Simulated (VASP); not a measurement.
Given:

```
CELL_PARAMETERS angstrom
      4.11036     0.00000     0.00000
     -2.05518     3.55967     0.00000
      0.00000     0.00000     4.74932
ATOMIC_POSITIONS crystal
  Ca 0.33333 0.66667 0.00116
  Ga 0.00000 0.00000 0.56382
  Ge 0.66667 0.33333 0.42787
  H  0.00000 0.00000 0.92595
```

These are r2SCAN meta-GGA, VASP's PBE PAW potentials (set 64) (plane waves; VASP 6.6.1) values and carry that method's errors. Settings: 400 eV cut-off, 7×7×5 Γ-centred mesh, tetrahedra with Blöchl corrections, potentials Ca_sv Ga_d Ge_d H.

Problem. Give the energies of bands 16 to 22 at the high-symmetry points, in eV from the valence-band maximum.

Solution. 
```tsv
band	Γ	M	K	A	L	H
16	-5.27	-7.83	-8.13	-7.28	-7.25	-7.67
17	-2.27	-3.69	-4.35	-0.06	-5.21	-5.01
18	-0.67	-1.99	-3.17	-0.06	-2.27	-3.78
19	-0.67	-1.04	-0.94	0.00	-2.19	-2.02
20	1.32	0.71	0.90	1.36	1.58	2.16
21	3.46	1.88	2.65	1.80	3.12	3.82
22	3.46	2.81	3.71	1.80	4.07	4.14
```

The gap is indirect, 0.71 eV, from the valence maximum at A to the conduction minimum at M.

The structure comes from a computed database's CaGaGeH entry (P3m1); how it stands against other phases isn't given here. It was relaxed first.
